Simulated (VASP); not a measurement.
These are PBE GGA, VASP's PBE PAW potentials (set 64) (plane waves; VASP) values and carry that method's errors.

VASP ran on this input.

INCAR:
```
# general
SYSTEM  =  Na
PREC    =  Accurate
ENCUT   =  400
LREAL   =  .FALSE.
LASPH   =  .TRUE.

# electronic loop
EDIFF   =  1E-6
NELM    =  100
ALGO    =  Normal

# smearing
ISMEAR  =  1
SIGMA   =  0.1

# functional
GGA     =  PE

# ions
ISIF    =  2

# output
LWAVE   =  .FALSE.
LCHARG  =  .FALSE.
```

**POSCAR**
```
Na
1.0
 -2.1446520000   2.1693000000   2.1024810000
  2.1446520000  -2.1693000000   2.1024810000
  2.1446520000   2.1693000000  -2.1024810000
Na
1
direct
  0.0000000000   0.0000000000   0.0000000000
```

File KPOINTS:
```
Automatic
0
Monkhorst-Pack
 7 7 7
0 0 0
```

POTCAR, in this order: Na_pv (PBE.64 set). Program: vasp_std.

The run wrote:

OSZICAR:
```
       N       E                     dE             d eps       ncg     rms          rms(c)
DAV:   1     0.181437570047E+02    0.18144E+02   -0.35528E+03   931   0.679E+02
DAV:   2    -0.931195607136E+00   -0.19075E+02   -0.19061E+02   938   0.135E+02
DAV:   3    -0.130641390623E+01   -0.37522E+00   -0.37522E+00  1141   0.262E+01
DAV:   4    -0.131009359332E+01   -0.36797E-02   -0.36797E-02  1113   0.235E+00
DAV:   5    -0.131014006196E+01   -0.46469E-04   -0.46469E-04  1071   0.226E-01    0.206E-01
DAV:   6    -0.130992895310E+01    0.21111E-03   -0.53782E-04  1071   0.371E-01    0.139E-01
DAV:   7    -0.130982542401E+01    0.10353E-03   -0.11437E-03   945   0.452E-01    0.150E-02
DAV:   8    -0.130981673786E+01    0.86861E-05   -0.53034E-05  1232   0.162E-01    0.302E-03
DAV:   9    -0.130981729311E+01   -0.55525E-06   -0.18227E-07   532   0.517E-03
   1 F= -.13098173E+01 E0= -.13097680E+01  d E =-.147789E-03
```

OUTCAR:
```
------------------------ aborting loop because EDIFF is reached ----------------------------------------
  FORCE on cell =-STRESS in cart. coord.  units (eV):
  Direction    XX          YY          ZZ          XY          YZ          ZX
  --------------------------------------------------------------------------------------
  Total       -0.1067936     -0.1211393     -0.1946243      0.0000000      0.0000000      0.0000000
  in kB       -4.3730794     -4.9605179     -7.9696469      0.0000000      0.0000000      0.0000000
  external PRESSURE =      -5.7677481 kB  Pullay stress =       0.0000000 kB
  volume of cell :       39.13
      direct lattice vectors                 reciprocal lattice vectors
    -2.144652000  2.169300000  2.102481000     0.000000000  0.230489098  0.237814278
     2.144652000 -2.169300000  2.102481000     0.233138057  0.000000000  0.237814278
     2.144652000  2.169300000 -2.102481000     0.233138057  0.230489098  0.000000000
 POSITION                                       TOTAL-FORCE (eV/Angst)
 -----------------------------------------------------------------------------------
      0.00000      0.00000      0.00000        -0.000000      0.000000     -0.000000
 -----------------------------------------------------------------------------------
    total drift:                               -0.000000     -0.000000      0.000000
  FREE ENERGIE OF THE ION-ELECTRON SYSTEM (eV)
  ---------------------------------------------------
  free  energy   TOTEN  =        -1.3098172931 eV

  energy  without entropy=       -1.3096695044  energy(sigma->0) =       -1.30976803
```
(Selected blocks of OUTCAR.)

The compound is Na in the bcc structure. The cell was not relaxed at this level, and the lattice is strained from cubic to body-centred orthorhombic. The run is one of a series of settings (KPOINTS 7×7×7 Monkhorst-Pack mesh against the base run), some of them coarse on purpose.
